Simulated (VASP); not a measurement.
# LuP (P-6m2) in VASP: a series of runs

Runs on LuP. Level: PBEsol. Tasks: relaxation of shape and atoms at fixed volume.

All numbers are computed with VASP 6.6.1; they aren't measurements. Logs are shortened: lines on timing, memory, paths and dates and some standing lists are left out, and cuts for length are marked.

## 1. The cell of the first run

Symmetry: P-6m2, No. 187, hexagonal system. Conventional cell: a = 3.713 Å, b = 3.713 Å, c = 3.391 Å, α = 90.00°, β = 90.00°, γ = 120.00°. Within 3.8 Å of Lu (site symmetry -6m2) lie 6 P at 2.73 Å and 8 Lu at 3.39 to 3.71 Å. Within 3.8 Å of P (site symmetry -6m2) lie 6 Lu at 2.73 Å and 8 P at 3.39 to 3.71 Å.

## 2. Relaxation of shape and atoms at fixed volume, PBEsol (20.24 Å³/atom)

The input, INCAR:

```
PREC = Accurate
ENCUT = 600
EDIFF = 1E-6
ISMEAR = 0
SIGMA = 0.05
LREAL = F
LASPH = T
NELM = 80
ALGO = Normal
ISIF = 4
LWAVE = F
LCHARG = F
GGA = PS
IBRION = 2
NSW = 60
EDIFFG = -0.01
```

The input, KPOINTS:

```
Automatic mesh
0
Gamma
  10 10 8
```

The input, POSCAR:

```
LuP
1.0
    3.7127994169      0.0000000000      0.0000000000
   -1.8563997084      3.2153786142      0.0000000000
    0.0000000000      0.0000000000      3.3906472255
Lu P
1 1
Direct
    0.0000000000      0.0000000000      0.0000000000
    0.6666666667      0.3333333333      0.5000000000
```

Potentials or basis: VASP PAW PBE potentials, release 64 (Lu, P).

Run with:

```
> cat potpaw_PBE.64/Lu/POTCAR potpaw_PBE.64/P/POTCAR > POTCAR
> mpirun -np 1 vasp_std > vasp.out
```

OUTCAR:

```text
PREC = Accurate
   ENCUT = 600
   EDIFF = 1E-6
   ISMEAR = 0
   LREAL = F
   LASPH = T
   NELM = 80
   ISIF = 4
   GGA = PS
   IBRION = 2
   NSW = 60
   EDIFFG = -0.01

 ion  position               nearest neighbor table
   1  0.000  0.000  0.000-   2 2.73   2 2.73   2 2.73   2 2.73   2 2.73   2 2.73
   2  0.667  0.333  0.500-   1 2.73   1 2.73   1 2.73   1 2.73   1 2.73   1 2.73

  LATTYP: Found a hexagonal cell.
 ALAT       =     3.7127994169
 C/A-ratio  =     0.9132319969

  Lattice vectors:

 A1 = (   3.7127994169,   0.0000000000,   0.0000000000)
 A2 = (  -1.8563997084,   3.2153786142,   0.0000000000)
 A3 = (   0.0000000000,   0.0000000000,   3.3906472255)

Analysis of symmetry for initial positions (statically):
=====================================================================
 Subroutine PRICEL returns:
 Original cell was already a primitive cell.

 Routine SETGRP: Setting up the symmetry group for a
 hexagonal supercell.

 Subroutine GETGRP returns: Found 12 space group operations
 (whereof 12 operations were pure point group operations)
 out of a pool of 24 trial point group operations.

The static configuration has the point symmetry D_3h.

Analysis of symmetry for dynamics (positions and initial velocities):
=====================================================================
 Subroutine PRICEL returns:
 Original cell was already a primitive cell.

 Routine SETGRP: Setting up the symmetry group for a
 hexagonal supercell.

 Subroutine GETGRP returns: Found 12 space group operations
 (whereof 12 operations were pure point group operations)
 out of a pool of 24 trial point group operations.

The dynamic configuration has the point symmetry D_3h.

 Subroutine INISYM returns: Found 12 space group operations
 (whereof 12 operations are pure point group operations),
 and found     1 'primitive' translations

----------------------------------------------------------------------------------------

                                     Primitive cell

  volume of cell :      40.4777

  direct lattice vectors                    reciprocal lattice vectors
     3.712799417  0.000000000  0.000000000     0.269338547  0.155502683  0.000000000
    -1.856399708  3.215378614  0.000000000     0.000000000  0.311005365  0.000000000
     0.000000000  0.000000000  3.390647225     0.000000000  0.000000000  0.294928942

  length of vectors
     3.712799417  3.712799417  3.390647225     0.311005365  0.311005365  0.294928942

  position of ions in fractional coordinates (direct lattice)
     0.000000000  0.000000000  0.000000000
     0.666666667  0.333333333  0.500000000

  ion indices of the primitive-cell ions
   primitive index   ion index
                 1           1
                 2           2

----------------------------------------------------------------------------------------

 KPOINTS: Automatic mesh

Automatic generation of k-mesh.
 Grid dimensions read from file:
 generate k-points for:   10   10    8

 Generating k-lattice:

  Cartesian coordinates                     Fractional coordinates (reciprocal lattice)
     0.026933855  0.015550268  0.000000000     0.100000000  0.000000000  0.000000000
     0.000000000  0.031100537  0.000000000     0.000000000  0.100000000  0.000000000
     0.000000000  0.000000000  0.036866118     0.000000000  0.000000000  0.125000000

  Length of vectors
     0.031100537  0.031100537  0.036866118

  Shift w.r.t. Gamma in fractional coordinates (k-lattice)
     0.000000000  0.000000000  0.000000000

 Subroutine IBZKPT returns following result:
 ===========================================

 Found     70 irreducible k-points:

 Following reciprocal coordinates:
            Coordinates               Weight
  0.000000  0.000000  0.000000      1.000000
  0.100000 -0.000000  0.000000      6.000000
  0.200000 -0.000000  0.000000      6.000000
  0.300000 -0.000000  0.000000      6.000000
  0.400000 -0.000000  0.000000      6.000000
  0.500000 -0.000000  0.000000      3.000000
[... 16 lines left out ...]
  0.300000  0.100000  0.125000     24.000000
  0.400000  0.100000  0.125000     24.000000
 [... further k-points ...]
   k-points           NKPTS =     70   k-points in BZ     NKDIM =     70   number of bands    NBANDS=     19
   number of dos      NEDOS =    301   number of ions     NIONS =      2
   total plane-waves  NPLWV =  25200
   dimension x,y,z NGX =    30 NGY =   30 NGZ =   28
   dimension x,y,z NGXF=    60 NGYF=   60 NGZF=   56
   ions per type =               1   1
   NGX,Y,Z   is equivalent  to a cutoff of  13.43, 13.43, 13.73 a.u.
   NGXF,Y,Z  is equivalent  to a cutoff of  26.87, 26.87, 27.46 a.u.
 SYSTEM =  unknown system
   PREC   = accura    normal or accurate (medium, high low for compatibility)
   ISTART =      0    job   : 0-new  1-cont  2-samecut
   ICHARG =      2    charge: 1-file 2-atom 10-const
   ISPIN  =      1    spin polarized calculation?
   LNONCOLLINEAR =      F non collinear calculations
   LSORBIT =      F    spin-orbit coupling
   LASPH  =      T    aspherical Exc in radial PAW
   ENCUT  =  600.0 eV  44.10 Ry    6.64 a.u.   7.42  7.42  6.77*2*pi/ulx,y,z
   NELM   =     80;   NELMIN=  2; NELMDL= -5     # of ELM steps
   EDIFF  = 0.1E-05   stopping-criterion for ELM
   LREAL  =      F    real-space projection
   EDIFFG = -.1E-01   stopping-criterion for IOM
   NSW    =     60    number of steps for IOM
   IBRION =      2    ionic relax: 0-MD 1-quasi-New 2-CG
   NFREE  =      1    steps in history (QN), initial steepest desc. (CG)
   ISIF   =      4    stress and relaxation
   ISYM   =      2    0-nonsym 1-usesym 2-fastsym
   POTIM  = 0.5000    time-step for ionic-motion
   TEBEG  =    0.0;   TEEND  =   0.0 temperature during run
   PSTRESS=    0.0 pullay stress
   NELECT =      30.0000    total number of electrons
   NUPDOWN=      -1.0000    fix difference up-down
   EMIN   =  10.00;   EMAX   =-10.00  energy-range for DOS
   EFERMI =   0.00;   METHOD = LEGACY
   ISMEAR =     0;   SIGMA  =   0.05  broadening in eV -4-tet -1-fermi 0-gaus
   EFERMI_NEDOS =   21; number of points for ismear=-14 and -15
   IALGO  =     38    algorithm
   IMIX   =      4    mixing-type and parameters
     AMIX     =   0.40;   BMIX     =  1.00
     AMIX_MAG =   1.60;   BMIX_MAG =  1.00
  volume/ion in A,a.u.               =      20.24       136.58
  Fermi-wavevector in a.u.,A,eV,Ry     =   1.481528  2.799682 29.863768  2.194925
  Thomas-Fermi vector in A             =   2.595427
   LORBIT       =      0    0 simple, 1 ext, 2 COOP (PROOUT), +10 PAW based schemes
   GGA     = PS    functional components
   LHFCALC =     F    Hartree Fock is set to
   AEXX    =    0.0000 exact exchange contribution
   IVDW    =     0    specifies the selected vdW correction
   LEPSILON=     F    determine dielectric tensor
   LRPA    =     F    only Hartree local field effects (RPA)
 conjugate gradient relaxation of ions
 non-spin polarized calculation
 Gauss-broadening in eV      SIGMA  =   0.05
  energy-cutoff  :      600.00
  volume of cell :       40.48
 maximum number of plane-waves:      1370
 NGX is ok and might be reduce to    30
   NGX = 15   NGY = 15   NGZ = 13

--------------------------------------- Ionic step        1  -------------------------------------------

 number of electron      29.9999999 magnetization

 Free energy of the ion-electron system (eV)
  ---------------------------------------------------
  ext. energy  EPLUGINS =         0.00000000
  ---------------------------------------------------
  free energy    TOTEN  =       -13.16304988 eV

  energy without entropy =      -13.16267770  energy(sigma->0) =      -13.16286379

------------------------ aborting loop because EDIFF is reached ----------------------------------------

  FORCE on cell =-STRESS in cart. coord.  units (eV):
  Direction    XX          YY          ZZ          XY          YZ          ZX
  --------------------------------------------------------------------------------------
  -------------------------------------------------------------------------------------
  Total        1.1063823      1.1063823      1.2732169      0.0000000     -0.0000000      0.0000000
  in kB       43.7924851     43.7924851     50.3960823      0.0000000     -0.0000000      0.0000000
  external PRESSURE =      45.9936841 kB  Pullay stress =       0.0000000 kB
[... 57 lines left out ...]
  energy  without entropy=      -13.1629209099  energy(sigma->0) =      -13.16307574

--------------------------------------- Ionic step        3  -------------------------------------------

 number of electron      29.9999998 magnetization

 Free energy of the ion-electron system (eV)
  ---------------------------------------------------
  ext. energy  EPLUGINS =         0.00000000
  ---------------------------------------------------
  free energy    TOTEN  =       -13.16323873 eV

  energy without entropy =      -13.16292447  energy(sigma->0) =      -13.16308160

 E-fermi :   4.4305     XC(G=0): -11.2401

 val. band max:        4.3304219645   @ k =   0.2000   0.1000   0.0000
 cond. band min:       4.4392685705   @ k =   0.1000   0.1000   0.0000
 fundamental gap:      0.1088466060
 Fermi energy:         4.4304635960

 k-point     1 :       0.0000    0.0000    0.0000
  band No.  band energies     occupation
      1     -51.2133      2.00000
      2     -21.9022      2.00000
      3     -21.9022      2.00000
      4     -21.6915      2.00000
      5      -6.9320      2.00000
      6      -0.0673      2.00000
[... 11 lines left out ...]
     18       9.4062      0.00000
     19       9.4062      0.00000
[... 489 lines left out ...]
      3     -21.9636      2.00000
      4     -21.7137      2.00000
      5      -5.0964      2.00000
      6      -0.2606      2.00000
[... 11 lines left out ...]
     18       9.2122      0.00000
     19       9.9550      0.00000

 [... further k-points ...]

------------------------ aborting loop because EDIFF is reached ----------------------------------------

  FORCE on cell =-STRESS in cart. coord.  units (eV):
  Direction    XX          YY          ZZ          XY          YZ          ZX
  --------------------------------------------------------------------------------------
  -------------------------------------------------------------------------------------
  Total        1.1042060      1.1042060      1.0985856      0.0000000     -0.0000000      0.0000000
  in kB       43.7063414     43.7063414     43.4838798      0.0000000     -0.0000000      0.0000000
  external PRESSURE =      43.6321876 kB  Pullay stress =       0.0000000 kB
[... 17 lines left out ...]
  FREE ENERGIE OF THE ION-ELECTRON SYSTEM (eV)
  ---------------------------------------------------
  free  energy   TOTEN  =       -13.1632387272 eV

  energy  without entropy=      -13.1629244748  energy(sigma->0) =      -13.16308160

 reached required accuracy - stopping structural energy minimisation
```

Run time: 2.4 min. Hardware: 1 thread of Intel Xeon 8259CL, shared host; peak memory 0.23 GiB.

What came out:

* Free energy: -13.1632 eV
* Energy gained by relaxing: 0.1 meV/atom
* Ionic steps: 3
* Pressure after relaxing: 4.4 GPa
* Band gap on the k mesh: zero (bands 15 and 16 overlap by 0.35 eV)

The path:
```tsv
step	energy change (eV)	largest force (eV/Å)	pressure (GPa)	volume (Å³)
1	0.0000	0.0000	4.60	40.48
2	-0.0002	0.0000	4.36	40.48
3	-0.0002	0.0000	4.36	40.48
```

Final structure:
```cif
data_structure
_symmetry_space_group_name_H-M 'P 1'
_symmetry_Int_Tables_number 1
_cell_length_a 3.7086
_cell_length_b 3.7086
_cell_length_c 3.3982
_cell_angle_alpha 90.000
_cell_angle_beta 90.000
_cell_angle_gamma 120.000
_cell_volume 40.48
loop_
_atom_site_label
_atom_site_type_symbol
_atom_site_fract_x
_atom_site_fract_y
_atom_site_fract_z
_atom_site_occupancy
Lu1 Lu 0.00000 0.00000 0.00000 1
P1 P 0.66667 0.33333 0.50000 1
```

Levels at points of the mesh, in eV from the Fermi level:
| k point | band 13 | band 14 | band 15 | band 16 | band 17 | band 18 |
| --- | --- | --- | --- | --- | --- | --- |
| (0.00, 0.00, 0.00) | -1.21 | -1.21 | -0.38 | 0.72 | 3.57 | 4.98 |
| (0.50, 0.00, 0.00) | -4.35 | -0.61 | -0.44 | -0.30 | 4.16 | 5.23 |
| (0.00, 0.00, 0.50) | -4.36 | -0.36 | -0.36 | 1.94 | 1.94 | 4.07 |
| (0.50, 0.00, 0.50) | -3.77 | -2.87 | -1.92 | 0.73 | 4.85 | 5.41 |

Caveat: the PAW data sets were made with another functional, which shifts forces and pressure a little; spin-orbit coupling is left out, which moves the levels of the heavy elements.

(Part 1 of 2 ends here.)
